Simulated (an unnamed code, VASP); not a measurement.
# CsNbS3: VASP beside the unnamed code, part 2 of 3

Wanted: the spread between two codes on one cell, functional and k mesh. The cell is generated by rule, not measured, and may not be a known phase. The cell is taken from a series of runs on this material, whose earlier steps may have relaxed, scaled, displaced or heated it; both programs get it as it stands.

VASP 6.6.1 and the unnamed code.

So far: The structure; VASP: relaxation of cell and atoms, PBEsol, pair 1.

**3. The unnamed code: relaxation of cell and atoms, PBEsol, pair 1**

Level of this step: the unnamed code beside VASP: Kohn-Sham DFT, plane waves, PBEsol (unnamed code).

The unnamed code runs on its PAW soft_1 files.

The same cell, functional, mesh and smearing now go to the unnamed code, which takes its cutoff from its data sets.

Input file input.yaml:

```yaml
crystal:
  lattice:
    - [4.872038523, 4.872038523, 0.0]
    - [4.872038523, 0.0, 4.872038523]
    - [4.872038523, 0.0, -4.872038523]
  atoms:
    - { symbol: Cs, position: [0.0, 0.0, 0.0] }
    - { symbol: Cs, position: [0.0, 0.5, 0.5] }
    - { symbol: Nb, position: [0.5, 0.25, 0.75] }
    - { symbol: Nb, position: [0.5, 0.75, 0.25] }
    - { symbol: S, position: [0.5, 0.0, 0.0] }
    - { symbol: S, position: [0.5, 0.5, 0.5] }
    - { symbol: S, position: [-0.0164202314, 0.5082101157, 0.0082101157] }
    - { symbol: S, position: [0.0164202314, -0.0082101157, 0.4917898843] }
    - { symbol: S, position: [0.5, 0.0082101157, 0.5082101157] }
    - { symbol: S, position: [0.5, 0.4917898843, -0.0082101157] }
kpoints:
  mp_grid: { grid: [8, 8, 8] }
hamiltonian:
  xc: pbesol
  pseudopotentials: { kind: paw, paw: { folder: soft_1 }, xc_functional: pbe }
scf:
  occupations: { method: methfessel_paxton, width: 0.2 }
output:
  forces: true
  stress: true
  eigenvalues: true
relax:
  adjacent_minimum: "off"
  f_tol: 0.002
  max_steps: 120
  cell: { stress_tol: 0.03 }
```

The run is started by

```bash
$ dft run input.yaml --threads 4 --pin off --max-ram 16384MiB --backend cpu --events-out ev --progress --plain --runs-dir out
```

Numbers of over 12 decimals in the logs are rounded to 6 here.

Log:

```text
Engine: dft, x86_64-unknown-linux-gnu
Pseudopotentials: kind: paw
Pseudopotential: Cs, paw, valence charge 9, recommended cutoff 420 eV (normal), soft_1/Cs.paw
Pseudopotential: Nb, paw, valence charge 13, recommended cutoff 420 eV (normal), soft_1/Nb.paw
Pseudopotential: S, paw, valence charge 6, recommended cutoff 420 eV (normal), soft_1/S.paw
Functional definition: PBEsol
  exchange = pbesol_x
  correlation = pbesol_c
Crystal: 10 atoms, lattice volume = 231.293 Å³
Basis set: ecut = 420 eV, 4573 PW (Γ), exchange–correlation on 96×96×96 points (8 copies of the dense FFT grid, shifted against one another)
Bands: 50, of which v1, the nominal top of the filled ones, is band 40 counted from 1 (39 counted from 0)
Symmetry: 16 space group operations
Space group: I4/mcm (ITA 140), of the structure as read, at distance tolerance 6.1e-5 Å
k-points: 59 of 512
Non-local potential: Cs, projectors of the file, l = 0: 3, l = 1: 2, l = 2: 2, l = 3: 2
Non-local potential: Nb, projectors of the file, l = 0: 3, l = 1: 2, l = 2: 2, l = 3: 1
Non-local potential: S, projectors of the file, l = 0: 2, l = 1: 2, l = 2: 1
PAW form: soft (Blöchl's): semilocal exchange-correlation on the pseudo side does not see the compensation charge
PAW frozen core: Cs, regenerated for the run's functional, and the local potential with it (the file was generated under x = pbe(κ = 0.804, μ = 0.219515), c = pbe(β = 0.066725))
PAW frozen core: Nb, regenerated for the run's functional, and the local potential with it (the file was generated under x = pbe(κ = 0.804, μ = 0.219515), c = pbe(β = 0.066725))
PAW frozen core: S, regenerated for the run's functional, and the local potential with it (the file was generated under x = pbe(κ = 0.804, μ = 0.219515), c = pbe(β = 0.066725))
PAW one-centre angular grid: Cs, 194 points (default); XC on 64 Gauss nodes
PAW one-centre angular grid: Nb, 590 points (default); XC on 64 Gauss nodes
PAW one-centre angular grid: S, 110 points (default); XC on 64 Gauss nodes
Initial density: superposition of atomic densities (chi_scale 0.1, normalization cell, long waves kept (reshape's long-wave potential 0.00 eV rms))
Initial wavefunctions: pseudopotential atomic-orbital guess
Functional: x = pbesol(κ = 0.804, μ = 0.123457), c = pbesol(β = 0.046)
SCF iter   1: F=—  HF=-25486.013029 eV  |F-HF|=—  |Δ(HF+E_count)|=         —  Δρ=5.58e-2  dr2=1.59e1  ethr=3.10e-3  ⟨swp⟩=8.8  Hψ=14017  notcnv=0
preconditioner: auto → Resta (q_TF=auto, 2.286 Å⁻¹)  ε∞=5.5  [insulator: Δε(μ)=0.652 eV  Ē_g=8.906 eV  σ=0.200 eV  W_gap=1.04  n_scr=58 (ndim 8)  ℏωp=18.9 eV  f_vac=0.001  D(μ)=-0.05/eV (n_scr^D=0)  ε∞_Penn≈5.5]
SCF iter   2: F=—  HF=-25482.844061 eV  |F-HF|=—  |Δ(HF+E_count)|=    3.17e0  S|Δr|=    0.00e0  Δρ=2.39e-2  dr2=1.75e0  ethr=3.10e-3  ⟨swp⟩=3.1  Hψ=8576  notcnv=0  defer=107
SCF iter   3: F=—  HF=-25482.470182 eV  |F-HF|=—  |Δ(HF+E_count)|=   3.74e-1  S|Δr|=    0.00e0  Δρ=1.18e-2  dr2=3.99e-1  ethr=2.18e-3  ⟨swp⟩=2.0  Hψ=4086  notcnv=0  defer=107
SCF iter   4: F=—  HF=-25482.320826 eV  |F-HF|=—  |Δ(HF+E_count)|=   1.49e-1  S|Δr|=    0.00e0  Δρ=2.39e-3  dr2=2.13e-2  ethr=4.99e-4  ⟨swp⟩=2.0  Hψ=4493  notcnv=0  defer=107
SCF iter   5: F=—  HF=-25482.320075 eV  |F-HF|=—  |Δ(HF+E_count)|=   7.51e-4  S|Δr|=    0.00e0  Δρ=1.63e-3  dr2=1.39e-2  ethr=2.66e-5  ⟨swp⟩=2.0  Hψ=5378  notcnv=0  defer=107
SCF iter   6: F=—  HF=-25482.318045 eV  |F-HF|=—  |Δ(HF+E_count)|=   2.03e-3  S|Δr|=    0.00e0  Δρ=4.66e-4  dr2=1.04e-3  ethr=1.74e-5  ⟨swp⟩=2.0  Hψ=3052  notcnv=0  defer=107
SCF iter   7: F=—  HF=-25482.317919 eV  |F-HF|=—  |Δ(HF+E_count)|=   1.26e-4  S|Δr|=    0.00e0  Δρ=1.26e-4  dr2=6.96e-5  ethr=1.30e-6  ⟨swp⟩=2.4  Hψ=4384  notcnv=0  defer=107
SCF iter   8: F=—  HF=-25482.317773 eV  |F-HF|=—  |Δ(HF+E_count)|=   1.46e-4  S|Δr|=    0.00e0  Δρ=2.68e-5  dr2=2.92e-6  ethr=8.70e-8  ⟨swp⟩=2.2  Hψ=3828  notcnv=0  defer=107
SCF iter   9: F=-25482.317773 eV  HF=-25482.317773 eV  |F-HF|=3.27e-8  |Δ(HF+E_count)|=   4.07e-7  S|Δr|=    0.00e0  Δρ=3.95e-6  dr2=6.05e-8  ethr=1.25e-10  ⟨swp⟩=14.6  Hψ=18083  notcnv=0
SCF 1 converged in 9 iterations: F = -25482.317773 eV  dr2 = 6.05e-8
  greatest PAW one-centre occupation: 0.998 electrons in one spin orbital (limit 2), on the Nb atom at site 2 (counted from 0), in its partial waves of l = 0
relax step   1: F+E_penalty+E_count = -25482.31777284 eV  Δ(F+E_penalty+E_count) = +0.000e0 eV  max|allowed force component| = 1.505e-1 eV/Å  Δτ_max = 0.0000 Å  P = +0.430 GPa  Ω = 231.293 Å³  (9 SCF iters, dr2 threshold 1.00e-7 eV, accepted)
[...]
relax step   4: F+E_penalty+E_count = -25482.32400433 eV  Δ(F+E_penalty+E_count) = -2.021e-4 eV  max|allowed force component| = 1.540e-3 eV/Å  Δτ_max = 0.0035 Å  P = -0.002 GPa  Ω = 231.997 Å³  energy of the carried Pulay correction = -6.016e-5 eV  (5 SCF iters, dr2 threshold 2.64e-8 eV, accepted)
[...]
relax step   5: F+E_penalty+E_count = -25482.32406881 eV  Δ(F+E_penalty+E_count) = -6.448e-5 eV  max|allowed force component| = 1.534e-3 eV/Å  Δτ_max = 0.0000 Å  P = -0.002 GPa  Ω = 231.997 Å³  stress off target by 4.21e-3 GPa  SCF on the basis re-selected at this cell (its energy is not comparable with the rows above)  (5 SCF iters)
basis re-selected at this cell: Δ(F+E_penalty+E_count) = -6.448e-5 eV, ΔP = -0.000 GPa vs the last step (what re-selecting the basis moved, of the pressure what is left beyond the Pulay correction that the steps carried, after the strain that the cell walked since its last selection, with what the two solves' SCF thresholds leave and, on support functions, any second-order correction that the steps lacked; it is no m [...]
SCF converged after 5 iterations
Stability not checked: this state was not tested for a lower state beside it, because cold or Methfessel-Paxton smearing, or corrected tetrahedra, fill the levels in a way that the test cannot read (fill_not_monotonic; see scf.lower_state_search)
Free energy (F): -25482.324069 eV
Harris-Foulkes:  -25482.324069 eV  (|F-HF|=3.64e-12)
Internal energy: -25482.341553 eV  (E = F + TS)
E sigma→0 (E₀):  -25482.328440 eV
Entropy (-TS):   0.017484 eV (1.748 meV/atom)
Fermi energy:    7.820043 eV
Step filling:    the computed levels leave a gap of 0.1400 eV = 0.7 smearing widths at the electron count; against every level under it full and every level over it empty, smearing changes F+E_penalty+E_count by +8.678 meV and its σ→0 estimate by +4.307 meV
--- Per-component energies (eV) ---
  E_band       = -377.386103
  E_kinetic    = 1668.133687
  E_local      = -3411.199559  (includes V_loc(G=0)·N_el)
  E_nonlocal   = 443.056558
  E_hartree    = 1202.565699
  E_xc         = -1215.592960
  E_vxc        = -1173.459983  (∫ρ·V_xc dr)
  E_paw        = -19558.598750  (= ΣΔE_a)
  E_vpaw       = -309.048255  (= ΣTr[D̂ρ^β])
  E_aug_tail   = 0.000072  (compensation charges beyond the density's cutoff)
  E_ewald      = -4611.743745
  E_core_change = 1.037443  (= ΣΔE_core)
  E_smearing   = 0.017484  (= −TS)
  E_closure    = -0.000000  (closes the sum)
  Σ components = -25482.324069   (vs F -25482.324069, Δ=0.00e0)
--- Forces (eV/Å), atoms counted from 1 ---
  atom   1  Cs     0.00000000     0.00000000    -0.00000000
  atom   2  Cs     0.00000000     0.00000000     0.00000000
  atom   3  Nb     0.00000000     0.00000000     0.00000000
  atom   4  Nb    -0.00000000     0.00000000     0.00000000
  atom   5  S      0.00000000     0.00000000     0.00000000
  atom   6  S      0.00000000     0.00000000     0.00000000
  atom   7  S      0.00000000     0.00153352     0.00000000
  atom   8  S      0.00000000    -0.00153352     0.00000000
  atom   9  S     -0.00153352     0.00000000     0.00000000
  atom  10  S      0.00153352     0.00000000     0.00000000
  max |Σ_I F_I| component: 3.25e-18 eV/Å
--- Stress (GPa, compression-positive) ---
       -0.004210       0.000000       0.000000
        0.000000      -0.004210       0.000000
        0.000000       0.000000       0.001057
  P = ⅓ Tr σ = -0.0025 GPa (-0.025 kbar)
--- Band table (eV; the first three rows and the last of 59) ---
  k-point 0: bands = [... 36 lower, 7.1884, 7.6109, 7.6109, 7.6145, 8.0079, 8.0079, 8.0822, 9.2802, ... 6 higher]
  k-point 1: bands = [... 36 lower, 7.2980, 7.5770, 7.6470, 7.7089, 7.9302, 7.9643, 8.0684, 9.5828, ... 6 higher]
  k-point 2: bands = [... 36 lower, 7.0882, 7.4691, 7.5257, 7.6816, 8.1618, 8.2333, 8.2932, 10.0060, ... 6 higher]
  k-point 58: bands = [... 36 lower, 6.5071, 6.5071, 7.2261, 7.2261, 8.8240, 8.8240, 9.8152, 9.8152, ... 6 higher]
--- Relaxed structure (4 steps of the walk, 4 accepted, 1 SCFs on fresh bases) ---
  F+E_penalty+E_count = -25482.32406881 eV   max|allowed force component| = 1.534e-3 eV/Å   (the final SCF, on the basis selected at the relaxed cell)
  cell:  # Å, volume = 231.9967 Å³
    - [4.881445, 4.881445, 0.0]
    - [4.881445, 0, 4.868048]
    - [4.881445, 0, -4.868048]
  atoms:
    - { symbol: Cs, position: [0, 0, 0] }
    - { symbol: Cs, position: [0, 0.5, 0.5] }
    - { symbol: Nb, position: [0.5, 0.25, 0.75] }
    - { symbol: Nb, position: [0.5, 0.75, 0.25] }
    - { symbol: S, position: [0.5, 0.0, 0.0] }
    - { symbol: S, position: [0.5, 0.5, 0.5] }
    - { symbol: S, position: [-0.013124, 0.506562, 0.00656181] }
    - { symbol: S, position: [0.013124, -0.00656181, 0.493438] }
    - { symbol: S, position: [0.5, 0.00656181, 0.506562] }
    - { symbol: S, position: [0.5, 0.493438, -0.00656181] }
```

Run time: 36 s. Hardware: 4 threads of Intel Xeon Platinum 8488C (Sapphire Rapids), shared host; peak memory 1 GiB.

**4. Differences**

Known differences besides the potentials themselves: the cutoff is 420 eV in the unnamed code and 500 eV in VASP; the unnamed code makes its cores anew for this functional, VASP keeps those of its PBE data sets; the unnamed code adds a Pulay correction to the stress that steers its cell, VASP none. Total energies have different zeros and are not compared.

Both answers:

```
                                         quantity  unnamed   VASP  difference
                                      volume (Å³)  232.00  231.96     +0.02 %
edge a after relaxation, in the typed setting (Å)   6.903   6.903     +0.01 %
edge b after relaxation, in the typed setting (Å)   6.894   6.894     +0.00 %
```

**5. VASP: relaxation of cell and atoms, PBEsol, pair 2**

The relaxed volume is the usual yardstick between codes: in a stiff, nearly cubic crystal its relative difference is about their pressure difference at one cell divided by the bulk modulus.

Input file INCAR:

```
SYSTEM = CsNbS3
PREC = Accurate
ENCUT = 500
EDIFF = 1E-07
NELM = 120
ISMEAR = 1
SIGMA = 0.2
LREAL = .FALSE.
ALGO = Normal
GGA = PS
NBANDS = 50
LASPH = .TRUE.
LORBIT = 11
LWAVE = .FALSE.
LCHARG = .FALSE.
ISIF = 3
IBRION = 2
NSW = 80
EDIFFG = -0.005
GGA_COMPAT = .FALSE.
NELMIN = 4
EFERMI = MIDGAP
KPAR = 2
```

Input file POSCAR:

```
CsNbS3
1.0
   -3.4460550000      3.4460550000      4.8849840000
    3.4460550000     -3.4460550000      4.8849840000
    3.4460550000      3.4460550000     -4.8849840000
Cs Nb S
2 2 6
Direct
    0.7500000000      0.2500000000      0.5000000000
    0.2500000000      0.7500000000      0.5000000000
    0.0000000000      0.0000000000      0.0000000000
    0.5000000000      0.5000000000      0.0000000000
    0.7421492112      0.2578507888      0.0000000000
    0.2578507888      0.7421492112      0.0000000000
    0.7575482335      0.7575482335      0.0000000000
    0.2424517665      0.2424517665      0.0000000000
    0.2496429976      0.2496429976      0.4992859951
    0.7503570024      0.7503570024      0.5007140049
```

Input file KPOINTS:

```
Automatic mesh
0
Gamma
6 6 6
0 0 0
```

Potentials, in the order of the species: Cs_sv, Nb_sv and S (PBE family, release 64).

The run is started by

```bash
$ mpirun -np 2 vasp_std
```

Log:

```text
[banner, memory and clock lines left out]
running    2 mpi-ranks, on    1 nodes
[...]
[... a notice as in an earlier step ...]

 LDA part: xc-table for (Slater+PW92), standard interpolation
 POSCAR, INCAR and KPOINTS ok, starting setup
[...]
entering main loop
       N       E                     dE             d eps       ncg     rms          rms(c)
DAV:   1     0.649742148631E+03    0.64974E+03   -0.36860E+04  4616   0.142E+03
DAV:   2    -0.762728037246E+01   -0.65737E+03   -0.63531E+03  6644   0.404E+02
DAV:   3    -0.634091871568E+02   -0.55782E+02   -0.54960E+02  6472   0.111E+02
DAV:   4    -0.672437761037E+02   -0.38346E+01   -0.38232E+01  7968   0.311E+01
[...]
DAV:  15    -0.601360636400E+02    0.28550E-05   -0.80380E-06  6380   0.174E-02    0.495E-03
DAV:  16    -0.601360636322E+02    0.77780E-08   -0.12283E-06  5514   0.459E-03    0.313E-03
DAV:  17    -0.601360636334E+02   -0.12551E-08   -0.25642E-07  4432   0.263E-03
   1 F= -.60136064E+02 E0= -.60142132E+02  d E =-.601361E+02
[... from here on, the cycles between the ionic steps are left out ...]
   2 F= -.60137336E+02 E0= -.60143139E+02  d E =-.127221E-02
   3 F= -.60137336E+02 E0= -.60143144E+02  d E =-.127252E-02
   4 F= -.60137609E+02 E0= -.60143236E+02  d E =-.272994E-03
   5 F= -.60137611E+02 E0= -.60143220E+02  d E =-.274612E-03
   6 F= -.60137722E+02 E0= -.60143191E+02  d E =-.111276E-03
   7 F= -.60137737E+02 E0= -.60143130E+02  d E =-.126596E-03
   8 F= -.60137748E+02 E0= -.60143111E+02  d E =-.105701E-04
 trial-energy change:   -0.000011  1 .order   -0.000011   -0.000025    0.000002
 step:   1.0055(harm=  1.0166)  dis= 0.00050  next Energy=   -60.137748 (dE=-0.107E-04)
 reached required accuracy - stopping structural energy minimisation
```

OUTCAR, selected parts (step 5):

```text
  Total       -0.0077578     -0.0077578      0.0072755      0.0002259      0.0000000      0.0000000
  in kB       -0.0535569     -0.0535569      0.0502277      0.0015595      0.0000000      0.0000000
  external PRESSURE =      -0.0189620 kB  Pullay stress =       0.0000000 kB

 POSITION                                       TOTAL-FORCE (eV/Angst)
 -----------------------------------------------------------------------------------
     -0.00493      3.44749      2.44082        -0.000000     -0.000000     -0.000000
      3.44749     -0.00493      2.44082        -0.000000      0.000000     -0.000000
      0.00000      0.00000      0.00000        -0.000000     -0.000000     -0.000000
      0.00000      0.00000      4.88165        -0.000000      0.000000     -0.000000
     -1.67813      1.67813      4.88165         0.000174     -0.000174     -0.000000
      1.67813     -1.67813      4.88165        -0.000174      0.000174     -0.000000
      0.00000      0.00000      7.38911        -0.000000      0.000000     -0.000682
      0.00000      0.00000      2.37419        -0.000000      0.000000      0.000682
      1.72025      1.72025      0.00000         0.002488      0.002488     -0.000000
      1.72231      1.72231      4.88165        -0.002488     -0.002488     -0.000000
 -----------------------------------------------------------------------------------
    total drift:                               -0.000000      0.000000     -0.000000

  FREE ENERGIE OF THE ION-ELECTRON SYSTEM (eV)
  ---------------------------------------------------
  free  energy   TOTEN  =       -60.1377479269 eV

  energy  without entropy=      -60.1538385276  energy(sigma->0) =      -60.14311146

[... 1 part as in an earlier step ...]

[... 3 further parts left out ...]
[key lines of the parts left out:]
E-fermi :   4.4015
```

**6. The unnamed code: relaxation of cell and atoms, PBEsol, pair 2**

The same cell, functional, mesh and smearing now go to the unnamed code, which takes its cutoff from its data sets.

The cell is taken from a series of runs on this material, whose earlier steps may have relaxed, scaled, displaced or heated it; both programs get it as it stands.

input.yaml, the sections that differ from step 3:

```yaml
crystal:
  lattice:
    - [-3.4460550488, 3.4460550488, 4.8849840826]
    - [3.4460550488, -3.4460550488, 4.8849840826]
    - [3.4460550488, 3.4460550488, -4.8849840826]
  atoms:
    - { symbol: Cs, position: [0.75, 0.25, 0.5] }
    - { symbol: Cs, position: [0.25, 0.75, 0.5] }
    - { symbol: Nb, position: [0.0, 0.0, 0.0] }
    - { symbol: Nb, position: [0.5, 0.5, 0.0] }
    - { symbol: S, position: [0.7421492245, 0.2578507755, 0.0] }
    - { symbol: S, position: [0.2578507755, 0.7421492245, 0.0] }
    - { symbol: S, position: [0.7575482108, 0.7575482108, 0.0] }
    - { symbol: S, position: [0.2424517892, 0.2424517892, 0.0] }
    - { symbol: S, position: [0.2496430507, 0.2496430507, 0.4992861014] }
    - { symbol: S, position: [0.7503569493, 0.7503569493, 0.5007138986] }
kpoints:
  mp_grid: { grid: [6, 6, 6] }
# hamiltonian, scf, output, relax: as in step 3
```

The run is started by

```bash
$ dft run input.yaml --threads 4 --pin off --max-ram 16384MiB --backend cpu --events-out ev --progress --plain --runs-dir out
```

Log:

```text
[...]
Crystal: 10 atoms, lattice volume = 232.043 Å³
Basis set: ecut = 420 eV, 4573 PW (Γ), exchange–correlation on 96×96×96 points (8 copies of the dense FFT grid, shifted against one another)
Bands: 50, of which v1, the nominal top of the filled ones, is band 40 counted from 1 (39 counted from 0)
Symmetry: 8 space group operations
[...]
k-points: 46 of 216
[...]
- { symbol: Cs, position: [0.250000, 0.750000, 0.500000] }
    - { symbol: Nb, position: [0, 0, 0] }
    - { symbol: Nb, position: [0.5, 0.5, 0] }
    - { symbol: S, position: [0.743106, 0.256894, 0.0] }
    - { symbol: S, position: [0.256894, 0.743106, 0.0] }
    - { symbol: S, position: [0.756888, 0.756888, 0] }
    - { symbol: S, position: [0.243112, 0.243112, 0] }
    - { symbol: S, position: [0.249993, 0.249993, 0.499986] }
    - { symbol: S, position: [0.750007, 0.750007, 0.500014] }
[key lines of the parts left out:]
SCF converged after 5 iterations
Free energy (F): -25482.320243 eV
Fermi energy:    7.819333 eV
P = ⅓ Tr σ = 0.0025 GPa (0.025 kbar)
```

Elapsed: 39 s, on 4 threads of Intel Xeon Platinum 8488C (Sapphire Rapids), shared host; peak memory 0.98 GiB.

**7. Differences**

Both answers:

```
                                         quantity  unnamed   VASP  difference
                                      volume (Å³)  232.12  232.08     +0.02 %
edge a after relaxation, in the typed setting (Å)   6.905   6.904     +0.01 %
edge c after relaxation, in the typed setting (Å)   6.895   6.894     +0.01 %
```

(Continued in part 3 of 3.)

[Lines on the potential files, build, host, timing and source positions are cut from VASP's logs without a mark.]

[Logs are printed without paths, hosts, clocks, repeated set-up lines and the standing remarks that a program may print on its own settings, such as how far it seeks lower states.]

[Hosts, paths, dates, database ids (printed as entryN), source tags and the programs' standing remarks are cut or masked in the printed files.]

[VASP runs that did not converge can be left out without a line of their own.]
